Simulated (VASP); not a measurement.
These are r2SCAN meta-GGA, VASP's PBE PAW potentials (set 64) (plane waves; VASP) values and carry that method's errors.

The input files of a VASP run:

**POSCAR**
```
C
1
    2.4573474498     0.0000000000     0.0000000000
   -1.2286737249     2.1281248258     0.0000000000
    0.0000000000     0.0000000000     6.9277551988
C
4
Direct
  0.0000000000   0.0000000000   0.7500000000
  0.0000000000   0.0000000000   0.2500000000
  0.6666670000   0.3333330000   0.7500000000
  0.3333330000   0.6666670000   0.2500000000
```

INCAR:
```
ALGO = Normal   ! blocked Davidson
EDIFFG = -0.03
LREAL = F   ! projection in real space or not
NELM = 100   ! most electronic steps
LASPH = T   ! aspherical one-centre terms
EDIFF = 1E-5   ! SCF stop (eV)
LMIXTAU = T
IBRION = 2   ! conjugate gradients
ISMEAR = 1
NELMIN = 4
LWAVE = F
PREC = Normal
ISIF = 2
LCHARG = F
SYSTEM = C
SIGMA = 0.1   ! width (eV)
METAGGA = R2SCAN
ENCUT = 500   ! plane-wave cut-off (eV)
NSW = 20   ! most ionic steps
```

### KPOINTS
```
Automatic mesh
0
Gamma
19 19 6
0 0 0
```

POTCAR, in this order: C (PBE.64 set). Program: vasp_std.

Output of the run:

**OUTCAR**
```
 ion  position               nearest neighbor table
   1  0.000  0.000  0.750-   3 1.42   3 1.42   3 1.42
   2  0.000  0.000  0.250-   4 1.42   4 1.42   4 1.42
   3  0.667  0.333  0.750-   1 1.42   1 1.42   1 1.42
   4  0.333  0.667  0.250-   2 1.42   2 1.42   2 1.42
  LATTYP: Found a hexagonal cell.
 ALAT       =     2.4573474498
 C/A-ratio  =     2.8192005161
 Subroutine PRICEL returns:
 Original cell was already a primitive cell.
 Subroutine GETGRP returns: Found 24 space group operations
The static configuration has the point symmetry D_3d.
 The point group associated with its full space group is D_6h.
The dynamic configuration has the point symmetry D_3d.
 Subroutine INISYM returns: Found 24 space group operations
 Subroutine IBZKPT returns following result:
 Found    160 irreducible k-points:

 Following reciprocal coordinates:
            Coordinates               Weight
  0.000000  0.000000  0.000000      1.000000
  0.052632 -0.000000  0.000000      6.000000
  0.105263 -0.000000  0.000000      6.000000
  0.157895 -0.000000  0.000000      6.000000
  0.210526 -0.000000  0.000000      6.000000
...
```

OSZICAR:
```
       N       E                     dE             d eps       ncg     rms          rms(c)
DAV:   1     0.447411637679E+02    0.44741E+02   -0.83513E+03  3856   0.122E+03
DAV:   2    -0.415248298241E+02   -0.86266E+02   -0.78545E+02  5348   0.232E+02
DAV:   3    -0.454810639207E+02   -0.39562E+01   -0.39267E+01  4864   0.500E+01
DAV:   4    -0.455292904946E+02   -0.48227E-01   -0.48154E-01  4828   0.639E+00
DAV:   5    -0.455303597604E+02   -0.10693E-02   -0.10683E-02  4772   0.896E-01    0.828E+00
DAV:   6    -0.416037527559E+02    0.39266E+01   -0.20540E+00  4484   0.107E+01    0.607E+00
DAV:   7    -0.379536797729E+02    0.36501E+01   -0.34617E-01  4416   0.638E+00    0.132E+00
DAV:   8    -0.394780122855E+02   -0.15243E+01   -0.11568E+00  4216   0.889E+00    0.137E+00
DAV:   9    -0.403008702844E+02   -0.82286E+00   -0.12138E-01  4532   0.326E+00    0.742E-01
DAV:  10    -0.401144688287E+02    0.18640E+00   -0.15596E-02  4112   0.147E+00    0.617E-01
DAV:  11    -0.395210618558E+02    0.59341E+00   -0.20984E-01  4100   0.456E+00    0.209E-01
DAV:  12    -0.397233864412E+02   -0.20232E+00   -0.42773E-02  3960   0.242E+00    0.150E-01
DAV:  13    -0.397234509046E+02   -0.64463E-04   -0.27865E-04  5068   0.155E-01    0.142E-01
DAV:  14    -0.397504252661E+02   -0.26974E-01   -0.70831E-03  4000   0.102E+00    0.188E-01
DAV:  15    -0.397490745877E+02    0.13507E-02   -0.16915E-04  4788   0.148E-01    0.497E-02
DAV:  16    -0.397525655211E+02   -0.34909E-02   -0.13932E-03  4076   0.500E-01    0.291E-01
DAV:  17    -0.397527613265E+02   -0.19581E-03   -0.23518E-04  4068   0.175E-01    0.279E-01
DAV:  18    -0.397528953258E+02   -0.13400E-03   -0.65190E-05  4184   0.941E-02    0.224E-01
DAV:  19    -0.397529870959E+02   -0.91770E-04   -0.31978E-05  4232   0.793E-02    0.873E-02
DAV:  20    -0.397530055799E+02   -0.18484E-04   -0.34791E-06  3020   0.231E-02    0.700E-02
DAV:  21    -0.397530154561E+02   -0.98762E-05   -0.50291E-06  2980   0.235E-02
   1 F= -.39753015E+02 E0= -.39753036E+02  d E =-.397530E+02
```

### OUTCAR
```
------------------------ aborting loop because EDIFF is reached ----------------------------------------
  FORCE on cell =-STRESS in cart. coord.  units (eV):
  Direction    XX          YY          ZZ          XY          YZ          ZX
  --------------------------------------------------------------------------------------
  Total        0.0741982      0.0741982      0.1310291      0.0000000      0.0000000      0.0000000
  in kB        3.2813156      3.2813141      5.7945836      0.0000000      0.0000000      0.0000000
  external PRESSURE =       4.1190711 kB  Pullay stress =       0.0000000 kB
  volume of cell :       36.23
      direct lattice vectors                 reciprocal lattice vectors
     2.457347450  0.000000000  0.000000000     0.406942860  0.234948624  0.000000000
    -1.228673725  2.128124826  0.000000000     0.000000000  0.469897248  0.000000000
     0.000000000  0.000000000  6.927755199     0.000000000  0.000000000  0.144346902
 POSITION                                       TOTAL-FORCE (eV/Angst)
 -----------------------------------------------------------------------------------
      0.00000      0.00000      5.19582         0.000000      0.000000      0.000000
      0.00000      0.00000      1.73194        -0.000000      0.000000      0.000000
      1.22867      0.70937      5.19582         0.000000     -0.000000     -0.000000
     -0.00000      1.41875      1.73194        -0.000000      0.000000      0.000000
 -----------------------------------------------------------------------------------
    total drift:                                0.000000     -0.000000      0.000000
  FREE ENERGIE OF THE ION-ELECTRON SYSTEM (eV)
  ---------------------------------------------------
  free  energy   TOTEN  =       -39.7530154561 eV

  energy  without entropy=      -39.7530782068  energy(sigma->0) =      -39.75303637

 reached required accuracy - stopping structural energy minimisation
```
(Selected blocks of OUTCAR.)

The compound is C in the graphite structure. It was relaxed first.
